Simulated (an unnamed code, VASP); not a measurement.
# W (W wire along [111], 4 atoms a period): VASP beside the unnamed code

Wanted: the spread between two codes on one cell, functional and k mesh. Of the first pair: The structure shown is the start of the unnamed-code relaxation below; VASP solves that cell, so the two are compared at the walk's first step.

Method: plane waves, with VASP 6.6.1 beside it; PBE, in the unnamed code.

### Step 1. The starting structure

The cell holds 4 atoms: 4 W. Its edges and angles: a = 11.283 Å, b = 9.388 Å, c = 2.745 Å, α = 90.0°, β = 90.0°, γ = 90.0°. Vacuum lies along a and b. The structure's axis is c.

### Step 2. The unnamed code: relaxation, PBE

The unnamed code runs on its default PAW (the set named soft_2) files.

The two programs are compared at the cell with which this relaxation starts, whose forces are those of its first step.

File input.yaml:

```yaml
crystal:
  lattice:
    - [11.283, 0.0, 0.0]
    - [0.0, 9.388, 0.0]
    - [0.0, 0.0, 2.74530053]
  atoms:
    - { symbol: W, position: [0.301338297, 0.500015667, 0.0] }
    - { symbol: W, position: [0.500002526, 0.362164465, 0.333333333] }
    - { symbol: W, position: [0.500002526, 0.637866869, 0.666666667] }
    - { symbol: W, position: [0.698666755, 0.500015667, 0.0] }
kpoints:
  mp_grid: { grid: [1, 1, 30] }
scf:
  occupations: { method: fermi_dirac, width: 0.05 }
hamiltonian:
  xc: pbe
relax:
  cell: { fix: [a, b, alpha, beta, gamma] }
  max_steps: 60
```

Command:

```
> dft run input.yaml --threads 8 --pin off --max-ram 16384MiB --backend cpu --events-out ev --progress --plain --runs-dir out
```

Numbers of over 12 decimals in the logs are rounded to 6 here.

Log:

```text
Engine: dft, aarch64-unknown-linux-gnu
Pseudopotentials: kind: paw
Pseudopotential: W, paw, valence charge 14, recommended cutoff 420 eV (normal), W.paw
Functional definition: PBE
  parameter kappa = 0.804
  parameter beta = 0.066725
  exchange = pbe_x(kappa = kappa, mu = beta*pi^2/3)
  correlation = pbe_c(beta = beta)
Crystal: 4 atoms, lattice volume = 290.795 Å³
Basis set: ecut = 420 eV, 5687 PW (Γ), exchange–correlation on 160×128×40 points (8 copies of the dense FFT grid, shifted against one another)
Bands: 34, of which v1, the nominal top of the filled ones, is band 28 counted from 1 (27 counted from 0)
Symmetry: 4 space group operations
Space group: P2/m (ITA 10), of the structure as read, at distance tolerance 6.6e-5 Å
k-points: 16 of 30
Non-local potential: W, projectors of the file, l = 0: 3, l = 1: 2, l = 2: 2, l = 3: 1
PAW form: soft (Blöchl's): semilocal exchange-correlation on the pseudo side does not see the compensation charge
PAW one-centre angular grid: W, 590 points (default); XC on 64 Gauss nodes
Initial density: superposition of atomic densities (neutral atoms: chi_scale 0, normalization atom), corrected by the library's trained network
Initial wavefunctions: pseudopotential atomic-orbital guess
Functional: x = pbe(κ = 0.804, μ = 0.219515), c = pbe(β = 0.066725)
SCF iter   1: F=—  HF=-41527.790437 eV  |F-HF|=—  |Δ(HF+E_count)|=         —  Δρ=4.66e-3  dr2=5.76e-2  ethr=1.77e-3  ⟨swp⟩=7.9  Hψ=2502  notcnv=0
preconditioner: auto → LDOS  [metal: Δε(μ)=0.023 eV  Ē_g=3.157 eV  σ=0.050 eV  W_gap=0.11  n_scr=32 (ndim 8)  ℏωp=10.7 eV  f_vac=0.561  D(μ)=9.43/eV (n_scr^D=60)  β→1.0]
SCF iter   2: F=—  HF=-41527.797341 eV  |F-HF|=—  |Δ(HF+E_count)|=   6.90e-3  Δρ=2.70e-3  dr2=4.35e-2  ethr=1.03e-4  ⟨swp⟩=2.8  Hψ=1197  notcnv=0
SCF iter   3: F=—  HF=-41527.792909 eV  |F-HF|=—  |Δ(HF+E_count)|=   4.43e-3  Δρ=6.75e-4  dr2=2.49e-3  ethr=7.77e-5  ⟨swp⟩=2.0  Hψ=823  notcnv=0
SCF iter   4: F=—  HF=-41527.793234 eV  |F-HF|=—  |Δ(HF+E_count)|=   3.25e-4  Δρ=3.17e-4  dr2=8.55e-4  ethr=4.45e-6  ⟨swp⟩=2.3  Hψ=822  notcnv=0
SCF iter   5: F=—  HF=-41527.793256 eV  |F-HF|=—  |Δ(HF+E_count)|=   2.16e-5  Δρ=1.13e-4  dr2=1.17e-4  ethr=1.53e-6  ⟨swp⟩=2.0  Hψ=734  notcnv=0
SCF iter   6: F=—  HF=-41527.793262 eV  |F-HF|=—  |Δ(HF+E_count)|=   6.07e-6  Δρ=4.71e-5  dr2=1.23e-5  ethr=2.08e-7  ⟨swp⟩=2.0  Hψ=760  notcnv=0
SCF iter   7: F=—  HF=-41527.793125 eV  |F-HF|=—  |Δ(HF+E_count)|=   1.37e-4  Δρ=2.26e-5  dr2=4.46e-6  ethr=2.19e-8  ⟨swp⟩=2.0  Hψ=741  notcnv=0
SCF iter   8: F=—  HF=-41527.793125 eV  |F-HF|=—  |Δ(HF+E_count)|=   3.73e-7  Δρ=3.49e-6  dr2=1.02e-7  ethr=7.97e-9  ⟨swp⟩=2.0  Hψ=699  notcnv=0
SCF iter   9: F=-41527.793125 eV  HF=-41527.793125 eV  |F-HF|=1.98e-9  |Δ(HF+E_count)|=   1.82e-8  Δρ=8.84e-7  dr2=3.35e-9  ethr=1.79e-10  ⟨swp⟩=5.3  Hψ=2017  notcnv=0
SCF 1 converged in 9 iterations: F = -41527.793125 eV  dr2 = 3.35e-9
  greatest PAW one-centre occupation: 1.000 electrons in one spin orbital (limit 2), on the W atom at site 3 (counted from 0), in its partial waves of l = 0
relax step   1: F+E_penalty+E_count = -41527.79312519 eV  Δ(F+E_penalty+E_count) = +0.000e0 eV  max|allowed force component| = 3.576e0 eV/Å  Δτ_max = 0.0000 Å  P = -7.163 GPa  Ω = 290.795 Å³  fix = [a, b, alpha, beta, gamma]  reactions: a -8.962, b -4.300 GPa; alpha -1.035 GPa/rad  (9 SCF iters, dr2 threshold 1.00e-7 eV, accepted)
[...]
relax step   5: F+E_penalty+E_count = -41529.35323954 eV  Δ(F+E_penalty+E_count) = -2.537e-3 eV  max|allowed force component| = 3.700e-2 eV/Å  Δτ_max = 0.0157 Å  P = -0.023 GPa  Ω = 284.268 Å³  energy of the carried Pulay correction = +4.903e-4 eV  fix = [a, b, alpha, beta, gamma]  reactions: a -0.149, b +0.124 GPa; alpha +0.004 GPa/rad  (6 SCF iters, dr2 threshold 4.00e-7 eV, accepted)
[...]
relax step   6: F+E_penalty+E_count = -41529.35330948 eV  Δ(F+E_penalty+E_count) = -6.994e-5 eV  max|allowed force component| = 1.522e-2 eV/Å  Δτ_max = 0.0026 Å  P = +0.039 GPa  Ω = 284.234 Å³  energy of the carried Pulay correction = +4.929e-4 eV  fix = [a, b, alpha, beta, gamma]  reactions: a -0.030, b +0.136 GPa; alpha +0.006 GPa/rad  (6 SCF iters, dr2 threshold 8.56e-8 eV, accepted)
[...]
relax step   7: F+E_penalty+E_count = -41529.35332307 eV  Δ(F+E_penalty+E_count) = -1.359e-5 eV  max|allowed force component| = 1.461e-3 eV/Å  Δτ_max = 0.0007 Å  P = +0.020 GPa  Ω = 284.224 Å³  energy of the carried Pulay correction = +4.937e-4 eV  fix = [a, b, alpha, beta, gamma]  reactions: a -0.064, b +0.125 GPa; alpha -0.001 GPa/rad  (5 SCF iters, dr2 threshold 1.45e-8 eV, accepted)
[...]
relax step   8: F+E_penalty+E_count = -41529.35279900 eV  Δ(F+E_penalty+E_count) = +5.241e-4 eV  max|allowed force component| = 1.591e-3 eV/Å  Δτ_max = 0.0000 Å  P = +0.021 GPa  Ω = 284.224 Å³  fix = [a, b, alpha, beta, gamma]  reactions: a -0.061, b +0.127 GPa; alpha -0.001 GPa/rad  stress off target by 1.78e-3 GPa on what of the cell is left free  SCF on the basis re-selected at this cell (its energy is not comparable with the rows above)  (6 SCF iters)
basis re-selected at this cell: Δ(F+E_penalty+E_count) = +5.241e-4 eV, ΔP = +0.002 GPa vs the last step (what re-selecting the basis moved, of the pressure what is left beyond the Pulay correction that the steps carried, after the strain that the cell walked since its last selection, with what the two solves' SCF thresholds leave and, on support functions, any second-order correction that the steps lacked; it is no measure of the basis error at this ecutwfc). The dense FFT grid was sized anew with the basis: this SCF ran on 80×64×18 points, the steps before it on 80×64×20, so part of this shift can come from that change (see relax.cell in the input reference). [rest of the remark cut]
SCF converged after 6 iterations
Free energy (F): -41529.352799 eV
Harris-Foulkes:  -41529.352799 eV  (|F-HF|=2.91e-11)
Internal energy: -41529.316464 eV  (E = F + TS)
E sigma→0 (E₀):  -41529.334631 eV
Entropy (-TS):   -0.036335 eV (-9.084 meV/atom)
Fermi energy:    1.844195 eV
--- Per-component energies (eV) ---
  E_band       = -1456.212800
  E_kinetic    = 1790.239179
  E_local      = -18189.914777  (includes V_loc(G=0)·N_el)
  E_nonlocal   = 16.042920
  E_hartree    = 8185.181313
  E_xc         = -1057.251379
  E_vxc        = -941.263200  (∫ρ·V_xc dr)
  E_paw        = -34252.274641  (= ΣΔE_a)
  E_vpaw       = -501.679052  (= ΣTr[D̂ρ^β])
  E_aug_tail   = -0.000245  (compensation charges beyond the density's cutoff)
  E_ewald      = 1978.661167
  E_smearing   = -0.036335  (= −TS)
  E_closure    = -0.000000  (closes the sum)
  Σ components = -41529.352799   (vs F -41529.352799, Δ=0.00e0)
--- Forces (eV/Å), atoms counted from 1 ---
  atom   1  W     -0.00048607     0.00000000     0.00000000
  atom   2  W      0.00000000    -0.00159112     0.00004795
  atom   3  W      0.00000000     0.00159112    -0.00004795
  atom   4  W      0.00048607     0.00000000     0.00000000
  max |Σ_I F_I| component: 2.17e-19 eV/Å
--- Stress (GPa, compression-positive) ---
       -0.060689       0.000000       0.000000
        0.000000       0.126738       0.000893
        0.000000       0.000893      -0.001777
  P = ⅓ Tr σ = 0.0214 GPa (0.214 kbar)
--- Relaxed structure (7 steps of the walk, 7 accepted, 1 SCFs on fresh bases) ---
  F+E_penalty+E_count = -41529.35279900 eV   max|allowed force component| = 1.591e-3 eV/Å   (the final SCF, on the basis selected at the relaxed cell)
  cell:  # Å, volume = 284.2242 Å³
    - [11.283, 0.0, 0.0]
    - [0.0, 9.388, 0]
    - [0.0, 0, 2.683264]
  atoms:
    - { symbol: W, position: [0.321836, 0.500015667, -6.318883696047686e-19] }
    - { symbol: W, position: [0.500002526, 0.370295, 0.292252] }
    - { symbol: W, position: [0.500002526, 0.629736, 0.707748] }
    - { symbol: W, position: [0.678169, 0.500015667, -6.318883696047686e-19] }
```

The job ended after 8.9 s (8 threads of Arm Neoverse V2, shared host; peak memory 0.83 GiB).

Reading the cycles: dr2 is the Hartree energy of the density residual (eV), the measure of convergence; HF is the Harris–Foulkes estimate of the energy, which meets the free energy F at convergence.

### Step 3. VASP: single point, PBE, start cell, pair 1

The same cell, functional, mesh and smearing now go to VASP, with its own data sets.

Lines of VASP's logs that name or quote its potential files are left out.

File INCAR:

```
SYSTEM = W
PREC = Accurate
ENCUT = 520
EDIFF = 1E-06
NELM = 120
ISMEAR = -1
SIGMA = 0.05
LREAL = .FALSE.
ALGO = Normal
GGA = PE
NBANDS = 18
LASPH = .TRUE.
LORBIT = 11
LWAVE = .FALSE.
LCHARG = .FALSE.
ISIF = 2
GGA_COMPAT = .FALSE.
```

File POSCAR:

```
W
1.0
   11.2830000000      0.0000000000      0.0000000000
    0.0000000000      9.3880000000      0.0000000000
    0.0000000000      0.0000000000      2.7453010000
W
4
Direct
    0.3013382966      0.5000156583      0.0000000000
    0.5000025702      0.3621644653      0.3333332119
    0.5000025702      0.6378668513      0.6666664238
    0.6986667553      0.5000156583      0.0000000000
```

File KPOINTS:

```
Automatic mesh
0
Gamma
1 1 30
0 0 0
```

The projector-augmented-wave data sets are W (PBE family, release 64).

Command:

```
> mpirun -np 1 vasp_std
```

Log:

```text
[banner, memory and clock lines left out]
running    1 mpi-ranks, on    1 nodes
 distrk:  each k-point on    1 cores,    1 groups
 distr:  one band on    1 cores,    1 groups

 POSCAR found type information on POSCAR W
 POSCAR found :  1 types and       4 ions
 LDA part: xc-table for (Slater+PW92), standard interpolation
 POSCAR, INCAR and KPOINTS ok, starting setup
 FFT: planning ... GRIDC
 FFT: planning ... GRID_SOFT
 FFT: planning ... GRID
 WAVECAR not read
 entering main loop
       N       E                     dE             d eps       ncg     rms          rms(c)
DAV:   1     0.964063266268E+02    0.96406E+02   -0.76001E+03   576   0.965E+02
DAV:   2    -0.257193689723E+02   -0.12213E+03   -0.11622E+03   930   0.161E+02
DAV:   3    -0.434815584391E+02   -0.17762E+02   -0.17316E+02   786   0.649E+01
DAV:   4    -0.443341933251E+02   -0.85263E+00   -0.84547E+00   992   0.137E+01
DAV:   5    -0.443568558087E+02   -0.22662E-01   -0.22582E-01   888   0.210E+00    0.254E+01
DAV:   6    -0.413148214993E+02    0.30420E+01   -0.11014E+01   832   0.134E+01    0.123E+01
DAV:   7    -0.440997344420E+02   -0.27849E+01   -0.37372E+01  1024   0.214E+01    0.116E+01
DAV:   8    -0.403995016583E+02    0.37002E+01   -0.25109E+01  1016   0.170E+01    0.137E+00
DAV:   9    -0.404089429360E+02   -0.94413E-02   -0.62658E-01   902   0.412E+00    0.771E-01
DAV:  10    -0.404046287271E+02    0.43142E-02   -0.63265E-02   976   0.114E+00    0.472E-01
DAV:  11    -0.404021723268E+02    0.24564E-02   -0.15148E-02  1048   0.452E-01    0.150E-01
DAV:  12    -0.404025727145E+02   -0.40039E-03   -0.20856E-03   760   0.191E-01    0.651E-02
DAV:  13    -0.404029022724E+02   -0.32956E-03   -0.46586E-04   792   0.108E-01    0.434E-02
DAV:  14    -0.404036053104E+02   -0.70304E-03   -0.51225E-04   862   0.116E-01    0.281E-02
DAV:  15    -0.404038979788E+02   -0.29267E-03   -0.22291E-04   800   0.805E-02    0.179E-02
DAV:  16    -0.404040471476E+02   -0.14917E-03   -0.62173E-05   684   0.472E-02    0.543E-03
DAV:  17    -0.404041483842E+02   -0.10124E-03   -0.24504E-05   656   0.305E-02    0.342E-03
DAV:  18    -0.404041497520E+02   -0.13678E-05   -0.26344E-06   672   0.711E-03    0.152E-03
DAV:  19    -0.404041509749E+02   -0.12229E-05   -0.83576E-07   472   0.440E-03    0.611E-04
DAV:  20    -0.404041510106E+02   -0.35624E-07   -0.13656E-07   456   0.188E-03
   1 F= -.40404151E+02 E0= -.40365953E+02  d E =-.763961E-01
```

(Part 1 of 2 ends here.)

[Lines on the potential files, build, host, timing and source positions are cut from VASP's logs without a mark.]

[Logs are printed without paths, hosts, clocks, repeated set-up lines and the standing remarks that a program may print on its own settings, such as how far it seeks lower states.]

[Hosts, paths, dates, database ids (printed as entryN), source tags and the programs' standing remarks are cut or masked in the printed files.]

[VASP runs that did not converge can be left out without a line of their own.]
